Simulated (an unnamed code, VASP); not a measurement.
**Si in VASP and in the unnamed code**

INCAR

```
PREC = Accurate ; ENCUT = 500
EDIFF = 1E-6 ; ISMEAR = 0
SIGMA = 0.02 ; LREAL = F
LASPH = T ; NELM = 120
ALGO = Normal ; ISIF = 2
LWAVE = F ; LCHARG = F
GGA = PE ; NBANDS = 11
GGA_COMPAT = F
```

File KPOINTS:

```
Automatic mesh
0
Gamma
  8 8 8
```

File POSCAR:

```
Si
1.0
    0.0000000000      2.7348307992      2.7348307992
    2.7348307992      0.0000000000      2.7348307992
    2.7348307992      2.7348307992      0.0000000000
Si
2
Direct
    0.0000000000      0.0000000000      0.0000000000
    0.2500000000      0.2500000000      0.2500000000
```

Input for the unnamed code:

```yaml
crystal:
  lattice:
    - [0.0, 2.7348307992, 2.7348307992]
    - [2.7348307992, 0.0, 2.7348307992]
    - [2.7348307992, 2.7348307992, 0.0]
  atoms:
    - { symbol: Si, position: [0.0, 0.0, 0.0] }
    - { symbol: Si, position: [0.25, 0.25, 0.25] }
basis:
  ecutwfc: 420
kpoints:
  mp_grid: { grid: [8, 8, 8] }
  band_path:
    path:
      - [[0.0, 0.0, 0.0], [0.5, 0.0, 0.5], [0.625, 0.25, 0.625]]
      - [[0.375, 0.375, 0.75], [0.0, 0.0, 0.0], [0.5, 0.5, 0.5], [0.5, 0.25, 0.75], [0.5, 0.0, 0.5]]
    npoints: 10
hamiltonian:
  xc: pbe
  pseudopotentials: { kind: paw, paw: { folder: soft_1 } }
scf:
  occupations: { method: gaussian, width: 0.02 }
  n_extra_bands: 7
output:
  forces: true
  stress: true
  eigenvalues: true
```

Alike in both runs: task single point; functional PBE; k mesh 8 × 8 × 8; occupations gaussian, width 0.02 eV; no spin polarisation.

```csv
,VASP,unnamed code
version,VASP 6.6.1,unnamed code
potentials or method,"VASP PAW PBE potentials, release 64 (Si), cutoff 500 eV","scalar-relativistic, plane waves, PAW"
valence electrons in the cell,8,8
```

The unnamed code gave:

| Property | Result |
| --- | --- |
| gap on the k mesh at the Fermi level (eV) | 0.65 |
| least direct gap on the mesh (eV) | 2.55 |
| pressure (GPa) | 0.0 |

Q: Which values does VASP return?

A: gap on the k mesh at the Fermi level (eV): 0.65; least direct gap on the mesh (eV): 2.56; pressure (GPa): 0.0.

Cost of the runs:

|  | VASP | unnamed code |
| --- | --- | --- |
| wall time | not given | 0.48 s |
| run on | 1 core | 4 threads |
| processor | Intel Xeon 8259CL | AMD EPYC 7R13 (Zen 3) |
| launch command | `mpirun -np 1 vasp_std > vasp.out` | `dft run input.yaml --threads 4 --pin off --max-ram 46080MiB --backend cpu --events-out ev --progress --plain --runs-dir out` |

Each run was timed once on a host shared with other jobs, which can slow it. A time includes anything else that the run computed. The unnamed code was a development build. These times show the scale of the cost.
